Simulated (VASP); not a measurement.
# BaSr (Pm-3m) in VASP: further runs

Runs on BaSr. Level: PBE. Tasks: single point.

All numbers are computed with VASP 6.6.1; they aren't measurements. Logs are shortened: lines on timing, memory, paths and dates and some standing lists are left out, and cuts for length are marked.

## Step 1: The cell of the first run

It takes space group Pm-3m (No. 221, cubic). The conventional cell has a = 4.902 Å, b = 4.902 Å, c = 4.902 Å, α = 90.00°, β = 90.00°, γ = 90.00°. Sr (site symmetry m-3m) has 8 Ba at 4.25 Å and 6 Sr at 4.90 Å within 5.6 Å. Ba (site symmetry m-3m) has 8 Sr at 4.25 Å and 6 Ba at 4.90 Å within 5.6 Å.

## Step 2: Single point, PBE

Input file INCAR:

```
PREC     = Accurate       # precision mode
ENCUT    = 500            # plane-wave cutoff, eV
EDIFF    = 1E-6           # SCF threshold, eV
ISMEAR   = -1             # smearing method
SIGMA    = 0.05           # smearing width, eV
LREAL    = F              # projectors in reciprocal space
LASPH    = T              # aspherical terms in the spheres
NELM     = 120            # most SCF steps
ALGO     = Normal         # electronic algorithm
ISIF     = 2              # what is computed and relaxed
LWAVE    = F              # write WAVECAR
LCHARG   = T              # write CHGCAR
GGA      = PE             # functional
LELF     = T              # ELF
LVHAR    = T            
NBANDS   = 17             # bands
GGA_COMPAT= F
```

Input file KPOINTS:

```
Automatic mesh
0
Gamma
  9 9 9
```

Input file POSCAR:

```
BaSr
1.0
    4.9019394117      0.0000000000      0.0000000000
    0.0000000000      4.9019394117      0.0000000000
    0.0000000000      0.0000000000      4.9019394117
Sr Ba
1 1
Direct
    0.0000000000      0.0000000000      0.0000000000
    0.5000000000      0.5000000000      0.5000000000
```

Potentials or basis: VASP PAW PBE potentials, release 64 (Sr_sv, Ba_sv).

Command:

```console
$ cat potpaw_PBE.64/Sr_sv/POTCAR potpaw_PBE.64/Ba_sv/POTCAR > POTCAR
$ mpirun -np 1 vasp_std > vasp.out
```

OUTCAR:

```text
PREC = Accurate
   ENCUT = 500
   EDIFF = 1E-6
   ISMEAR = -1
   LREAL = F
   LASPH = T
   NELM = 120
   ISIF = 2
   GGA = PE

 ion  position               nearest neighbor table
   1  0.000  0.000  0.000-   2 4.25   2 4.25   2 4.25   2 4.25   2 4.25   2 4.25   2 4.25   2 4.25

   2  0.500  0.500  0.500-   1 4.25   1 4.25   1 4.25   1 4.25   1 4.25   1 4.25   1 4.25   1 4.25

  LATTYP: Found a simple cubic cell.
 ALAT       =     4.9019394117

  Lattice vectors:

 A1 = (   4.9019394117,   0.0000000000,   0.0000000000)
 A2 = (   0.0000000000,   4.9019394117,   0.0000000000)
 A3 = (   0.0000000000,   0.0000000000,   4.9019394117)

Analysis of symmetry for initial positions (statically):
=====================================================================
 Subroutine PRICEL returns:
 Original cell was already a primitive cell.

 Routine SETGRP: Setting up the symmetry group for a
 simple cubic supercell.

 Subroutine GETGRP returns: Found 48 space group operations
 (whereof 48 operations were pure point group operations)
 out of a pool of 48 trial point group operations.

The static configuration has the point symmetry O_h .

Analysis of symmetry for dynamics (positions and initial velocities):
=====================================================================
 Subroutine PRICEL returns:
 Original cell was already a primitive cell.

 Routine SETGRP: Setting up the symmetry group for a
 simple cubic supercell.

 Subroutine GETGRP returns: Found 48 space group operations
 (whereof 48 operations were pure point group operations)
 out of a pool of 48 trial point group operations.

The dynamic configuration has the point symmetry O_h .

 Subroutine INISYM returns: Found 48 space group operations
 (whereof 48 operations are pure point group operations),
 and found     1 'primitive' translations

----------------------------------------------------------------------------------------

                                     Primitive cell

  volume of cell :     117.7888

  direct lattice vectors                    reciprocal lattice vectors
     4.901939412  0.000000000  0.000000000     0.204000889  0.000000000  0.000000000
     0.000000000  4.901939412  0.000000000     0.000000000  0.204000889  0.000000000
     0.000000000  0.000000000  4.901939412     0.000000000  0.000000000  0.204000889

  length of vectors
     4.901939412  4.901939412  4.901939412     0.204000889  0.204000889  0.204000889

  position of ions in fractional coordinates (direct lattice)
     0.000000000  0.000000000  0.000000000
[... 77 lines left out ...]
   NELM   =    120;   NELMIN=  2; NELMDL= -5     # of ELM steps
   EDIFF  = 0.1E-05   stopping-criterion for ELM
   LREAL  =      F    real-space projection
   EDIFFG = 0.1E-04   stopping-criterion for IOM
   NSW    =      0    number of steps for IOM
   IBRION =     -1    ionic relax: 0-MD 1-quasi-New 2-CG
   NFREE  =      0    steps in history (QN), initial steepest desc. (CG)
   ISIF   =      2    stress and relaxation
   ISYM   =      2    0-nonsym 1-usesym 2-fastsym
   POTIM  = 0.5000    time-step for ionic-motion
   TEBEG  =    0.0;   TEEND  =   0.0 temperature during run
   PSTRESS=    0.0 pullay stress
   NELECT =      20.0000    total number of electrons
   NUPDOWN=      -1.0000    fix difference up-down
   EMIN   =  10.00;   EMAX   =-10.00  energy-range for DOS
   EFERMI =   0.00;   METHOD = LEGACY
   ISMEAR =    -1;   SIGMA  =   0.05  broadening in eV -4-tet -1-fermi 0-gaus
   EFERMI_NEDOS =   21; number of points for ismear=-14 and -15
   IALGO  =     38    algorithm
   IMIX   =      4    mixing-type and parameters
     AMIX     =   0.40;   BMIX     =  1.00
     AMIX_MAG =   1.60;   BMIX_MAG =  1.00
  volume/ion in A,a.u.               =      58.89       397.44
  Fermi-wavevector in a.u.,A,eV,Ry     =   0.906533  1.713099 11.181293  0.821802
  Thomas-Fermi vector in A             =   2.030232
   LORBIT       =      0    0 simple, 1 ext, 2 COOP (PROOUT), +10 PAW based schemes
   GGA     = PE    functional components
   LHFCALC =     F    Hartree Fock is set to
   AEXX    =    0.0000 exact exchange contribution
   IVDW    =     0    specifies the selected vdW correction
   LEPSILON=     F    determine dielectric tensor
   LRPA    =     F    only Hartree local field effects (RPA)
 non-spin polarized calculation
  energy-cutoff  :      500.00
  volume of cell :      117.79
 maximum number of plane-waves:      3007
 NGX is ok and might be reduce to    36
   NGX = 17   NGY = 17   NGZ = 17

 number of electron      20.0000000 magnetization

 Free energy of the ion-electron system (eV)
  ---------------------------------------------------
  ext. energy  EPLUGINS =         0.00000000
  ---------------------------------------------------
  free energy    TOTEN  =        -3.54567834 eV

  energy without entropy =       -3.52322507  energy(sigma->0) =       -3.53445171

 E-fermi :   1.6116     XC(G=0):  -7.3862

 val. band max:        1.5938598313   @ k =   0.2222   0.1111   0.1111
 cond. band min:       1.6397719715   @ k =   0.4444   0.4444   0.4444
 fundamental gap:      0.0459121402
 Fermi energy:         1.6115578892

 k-point     1 :       0.0000    0.0000    0.0000
  band No.  band energies     occupation
      1     -35.0082      2.00000
      2     -27.1868      2.00000
      3     -16.9816      2.00000
      4     -16.9816      2.00000
      5     -16.9816      2.00000
      6     -12.3273      2.00000
[... 457 lines left out ...]
      4     -16.9980      2.00000
      5     -16.9798      2.00000
      6     -12.4202      2.00000
[... 9 lines left out ...]
     16       4.9047      0.00000
     17       5.5311      0.00000

 [... further k-points ...]

------------------------ aborting loop because EDIFF is reached ----------------------------------------

  FORCE on cell =-STRESS in cart. coord.  units (eV):
  Direction    XX          YY          ZZ          XY          YZ          ZX
  --------------------------------------------------------------------------------------
  -------------------------------------------------------------------------------------
  Total        0.0047148      0.0047148      0.0047148      0.0000000      0.0000000     -0.0000000
  in kB        0.0641313      0.0641313      0.0641313      0.0000000      0.0000000     -0.0000000
  external PRESSURE =       0.0641313 kB  Pullay stress =       0.0000000 kB

 VOLUME and BASIS-vectors are now :
 -----------------------------------------------------------------------------
  energy-cutoff  :      500.00
  volume of cell :      117.79
      direct lattice vectors                 reciprocal lattice vectors
     4.901939412  0.000000000  0.000000000     0.204000889  0.000000000  0.000000000
     0.000000000  4.901939412  0.000000000     0.000000000  0.204000889  0.000000000
     0.000000000  0.000000000  4.901939412     0.000000000  0.000000000  0.204000889

 POSITION                                       TOTAL-FORCE (eV/Angst)
 -----------------------------------------------------------------------------------
      0.00000      0.00000      0.00000         0.000000      0.000000      0.000000
      2.45097      2.45097      2.45097         0.000000      0.000000      0.000000
 -----------------------------------------------------------------------------------
    total drift:                                0.000000      0.000000      0.000000

  FREE ENERGIE OF THE ION-ELECTRON SYSTEM (eV)
  ---------------------------------------------------
  free  energy   TOTEN  =        -3.5456783410 eV

  energy  without entropy=       -3.5232250730  energy(sigma->0) =       -3.53445171
```

OSZICAR:

```text
N       E                     dE             d eps       ncg     rms          rms(c)
DAV:   1     0.118674681326E+03    0.11867E+03   -0.82930E+03  1190   0.950E+02
DAV:   2     0.451095767615E+01   -0.11416E+03   -0.11180E+03  1636   0.198E+02
DAV:   3    -0.315214235596E+01   -0.76631E+01   -0.76282E+01  1628   0.475E+01
DAV:   4    -0.355574669912E+01   -0.40360E+00   -0.40349E+00  1948   0.844E+00
DAV:   5    -0.356071007064E+01   -0.49634E-02   -0.49631E-02  1631   0.100E+00    0.983E+00
DAV:   6    -0.354876514540E+01    0.11945E-01   -0.25193E-02  1816   0.979E-01    0.574E+00
DAV:   7    -0.354524347796E+01    0.35217E-02   -0.45460E-02  1601   0.139E+00    0.259E-01
DAV:   8    -0.354563117171E+01   -0.38769E-03   -0.30430E-03  1865   0.278E-01    0.121E-01
DAV:   9    -0.354566064835E+01   -0.29477E-04   -0.11867E-04  1675   0.636E-02    0.458E-02
DAV:  10    -0.354567862241E+01   -0.17974E-04   -0.22155E-05  1778   0.329E-02    0.649E-03
DAV:  11    -0.354567834104E+01    0.28137E-06   -0.10347E-06  1434   0.467E-03
   1 F= -.35456783E+01 E0= -.35344517E+01  d E =-.224533E-01
```

Wall time 69 s (1 thread of Intel Xeon (Emerald Rapids), shared host); peak memory 0.24 GiB.

What came out:

```
Free energy            : -3.5457 eV
Pressure               : 0.0 GPa
Band gap on the k mesh : zero (bands 10 and 11 overlap by 0.56 eV)
```

Caveat: spin-orbit coupling is left out, which moves the levels of the heavy elements.

## Step 3: Single point, PBE

This run uses another cell than the first one, of 58.31 Å³/atom.

Input file INCAR:

```
SYSTEM = BaSr
PREC = Accurate ; ENCUT = 500
EDIFF = 1E-6 ; ISMEAR = -1
SIGMA = 0.05 ; LREAL = .FALSE.
LASPH = .TRUE. ; NELM = 120
ALGO = Normal ; ISIF = 2
LWAVE = .FALSE. ; LCHARG = .TRUE.
GGA = PE ; LELF = .TRUE.
LVHAR = .TRUE. ; NBANDS = 17
GGA_COMPAT = .FALSE.
```

Input file KPOINTS:

```
Automatic mesh
0
G
  10 10 10
  0 0 0
```

Input file POSCAR:

```
BaSr
1.0
    4.8855448430      0.0000000000      0.0000000000
    0.0000000000      4.8855448430      0.0000000000
    0.0000000000      0.0000000000      4.8855448430
Sr Ba
1 1
Direct
    0.0000000000      0.0000000000      0.0000000000
    0.5000000000      0.5000000000      0.5000000000
```

Potentials or basis: VASP PAW PBE potentials, release 64 (Sr_sv, Ba_sv).

Command:

```console
$ cat potpaw_PBE.64/Sr_sv/POTCAR potpaw_PBE.64/Ba_sv/POTCAR > POTCAR
$ mpirun -np 1 vasp_std > vasp.out
```

OUTCAR:

```text
SYSTEM = BaSr
   PREC = Accurate
   ENCUT = 500
   EDIFF = 1E-6
   ISMEAR = -1
   LREAL = .FALSE.
   LASPH = .TRUE.
   NELM = 120
   ISIF = 2
   GGA = PE

 ion  position               nearest neighbor table
   1  0.000  0.000  0.000-   2 4.23   2 4.23   2 4.23   2 4.23   2 4.23   2 4.23   2 4.23   2 4.23

   2  0.500  0.500  0.500-   1 4.23   1 4.23   1 4.23   1 4.23   1 4.23   1 4.23   1 4.23   1 4.23

  LATTYP: Found a simple cubic cell.
 ALAT       =     4.8855448430

  Lattice vectors:

 A1 = (   4.8855448430,   0.0000000000,   0.0000000000)
 A2 = (   0.0000000000,   4.8855448430,   0.0000000000)
 A3 = (   0.0000000000,   0.0000000000,   4.8855448430)

Analysis of symmetry for initial positions (statically):
=====================================================================
 Subroutine PRICEL returns:
 Original cell was already a primitive cell.

 Routine SETGRP: Setting up the symmetry group for a
 simple cubic supercell.

 Subroutine GETGRP returns: Found 48 space group operations
 (whereof 48 operations were pure point group operations)
 out of a pool of 48 trial point group operations.

The static configuration has the point symmetry O_h .

Analysis of symmetry for dynamics (positions and initial velocities):
=====================================================================
 Subroutine PRICEL returns:
 Original cell was already a primitive cell.

 Routine SETGRP: Setting up the symmetry group for a
 simple cubic supercell.

 Subroutine GETGRP returns: Found 48 space group operations
 (whereof 48 operations were pure point group operations)
 out of a pool of 48 trial point group operations.

The dynamic configuration has the point symmetry O_h .

 Subroutine INISYM returns: Found 48 space group operations
 (whereof 48 operations are pure point group operations),
 and found     1 'primitive' translations

[... 109 lines left out ...]
   ISMEAR =    -1;   SIGMA  =   0.05  broadening in eV -4-tet -1-fermi 0-gaus
   EFERMI_NEDOS =   21; number of points for ismear=-14 and -15
   IALGO  =     38    algorithm
   IMIX   =      4    mixing-type and parameters
     AMIX     =   0.40;   BMIX     =  1.00
     AMIX_MAG =   1.60;   BMIX_MAG =  1.00
  volume/ion in A,a.u.               =      58.31       393.46
  Fermi-wavevector in a.u.,A,eV,Ry     =   0.909575  1.718847 11.256462  0.827327
  Thomas-Fermi vector in A             =   2.033636
   LORBIT       =      0    0 simple, 1 ext, 2 COOP (PROOUT), +10 PAW based schemes
   GGA     = PE    functional components
   LHFCALC =     F    Hartree Fock is set to
   AEXX    =    0.0000 exact exchange contribution
   IVDW    =     0    specifies the selected vdW correction
   LEPSILON=     F    determine dielectric tensor
   LRPA    =     F    only Hartree local field effects (RPA)
 non-spin polarized calculation
  energy-cutoff  :      500.00
  volume of cell :      116.61
 maximum number of plane-waves:      3016
 NGX is ok and might be reduce to    36
   NGX = 17   NGY = 17   NGZ = 17

 number of electron      19.9999999 magnetization

 Free energy of the ion-electron system (eV)
  ---------------------------------------------------
  ext. energy  EPLUGINS =         0.00000000
  ---------------------------------------------------
  free energy    TOTEN  =        -3.54469702 eV

  energy without entropy =       -3.52241103  energy(sigma->0) =       -3.53355403

 E-fermi :   1.6523     XC(G=0):  -7.4176

 val. band max:        1.6480253507   @ k =   0.2000   0.2000   0.1000
 cond. band min:       1.6870395307   @ k =   0.5000   0.4000   0.4000
 fundamental gap:      0.0390141800
 Fermi energy:         1.6523267532

 k-point     1 :       0.0000    0.0000    0.0000
  band No.  band energies     occupation
      1     -34.9551      2.00000
      2     -27.1341      2.00000
      3     -16.9299      2.00000
      4     -16.9299      2.00000
      5     -16.9299      2.00000
      6     -12.2754      2.00000
[... 457 lines left out ...]
      4     -16.9300      2.00000
      5     -16.9299      2.00000
      6     -12.3505      2.00000
[... 9 lines left out ...]
     16       4.4740      0.00000
     17       4.6364      0.00000

 [... further k-points ...]

------------------------ aborting loop because EDIFF is reached ----------------------------------------

  FORCE on cell =-STRESS in cart. coord.  units (eV):
  Direction    XX          YY          ZZ          XY          YZ          ZX
  --------------------------------------------------------------------------------------
  -------------------------------------------------------------------------------------
  Total        0.0803998      0.0803998      0.0803998      0.0000000     -0.0000000      0.0000000
  in kB        1.1046547      1.1046547      1.1046547      0.0000000     -0.0000000      0.0000000
  external PRESSURE =       1.1046547 kB  Pullay stress =       0.0000000 kB

 VOLUME and BASIS-vectors are now :
 -----------------------------------------------------------------------------
  energy-cutoff  :      500.00
  volume of cell :      116.61
      direct lattice vectors                 reciprocal lattice vectors
     4.885544843  0.000000000  0.000000000     0.204685461  0.000000000  0.000000000
     0.000000000  4.885544843  0.000000000     0.000000000  0.204685461  0.000000000
     0.000000000  0.000000000  4.885544843     0.000000000  0.000000000  0.204685461

 POSITION                                       TOTAL-FORCE (eV/Angst)
 -----------------------------------------------------------------------------------
      0.00000      0.00000      0.00000         0.000000      0.000000      0.000000
      2.44277      2.44277      2.44277         0.000000      0.000000      0.000000
 -----------------------------------------------------------------------------------
    total drift:                                0.000000      0.000000      0.000000

  FREE ENERGIE OF THE ION-ELECTRON SYSTEM (eV)
  ---------------------------------------------------
  free  energy   TOTEN  =        -3.5446970217 eV

  energy  without entropy=       -3.5224110319  energy(sigma->0) =       -3.53355403
```

OSZICAR:

```text
N       E                     dE             d eps       ncg     rms          rms(c)
DAV:   1     0.117535906118E+03    0.11754E+03   -0.84285E+03  1904   0.961E+02
DAV:   2     0.453589980932E+01   -0.11300E+03   -0.11070E+03  2560   0.199E+02
DAV:   3    -0.312043605116E+01   -0.76563E+01   -0.75997E+01  2623   0.477E+01
DAV:   4    -0.355490014323E+01   -0.43446E+00   -0.43431E+00  3085   0.899E+00
DAV:   5    -0.356009679923E+01   -0.51967E-02   -0.51965E-02  2686   0.107E+00    0.996E+00
DAV:   6    -0.354791002753E+01    0.12187E-01   -0.25536E-02  2926   0.977E-01    0.582E+00
DAV:   7    -0.354425293652E+01    0.36571E-02   -0.45026E-02  2566   0.139E+00    0.259E-01
DAV:   8    -0.354465714855E+01   -0.40421E-03   -0.32103E-03  2959   0.282E-01    0.136E-01
DAV:   9    -0.354467822376E+01   -0.21075E-04   -0.11514E-04  2653   0.606E-02    0.390E-02
DAV:  10    -0.354469739747E+01   -0.19174E-04   -0.31860E-05  3083   0.383E-02    0.757E-03
DAV:  11    -0.354469702170E+01    0.37577E-06   -0.16328E-06  2278   0.535E-03
   1 F= -.35446970E+01 E0= -.35335540E+01  d E =-.222860E-01
```

stdout:

```text
POSCAR found type information on POSCAR SrBa
 POSCAR found :  2 types and       2 ions
 scaLAPACK will be used
 LDA part: xc-table for (Slater+PW92), standard interpolation
 POSCAR, INCAR and KPOINTS ok, starting setup
 FFT: planning ... GRIDC
 FFT: planning ... GRID_SOFT
 FFT: planning ... GRID
 WAVECAR not read
 entering main loop
```

It took 36 s on 1 thread of Intel Xeon 8481C, shared host; peak memory 0.28 GiB.

What came out:

```yaml
Free_energy: -3.5447 eV
Pressure: 0.1 GPa
Band_gap_on_the_k_mesh: zero (bands 10 and 11 overlap by 0.62 eV)
```

Levels at points of the mesh, in eV from the Fermi level:
| k point | band 7 | band 8 | band 9 | band 10 | band 11 | band 12 | band 13 | band 14 |
| --- | --- | --- | --- | --- | --- | --- | --- | --- |
| (0.00, 0.00, 0.00) | -13.93 | -13.93 | -3.20 | -0.37 | -0.37 | 2.12 | 2.12 | 2.12 |
| (0.50, 0.00, 0.00) | -13.92 | -13.92 | -1.33 | -1.29 | 0.80 | 1.17 | 1.75 | 1.75 |
| (0.50, 0.50, 0.00) | -14.02 | -13.91 | -1.23 | -0.67 | 0.77 | 0.77 | 0.95 | 0.95 |
| (0.50, 0.50, 0.50) | -14.02 | -14.02 | -0.01 | -0.01 | -0.01 | 0.94 | 0.94 | 0.94 |

Caveat: spin-orbit coupling is left out, which moves the levels of the heavy elements.

The gap in the log of VASP goes by the Fermi energy; the results here count the filled bands.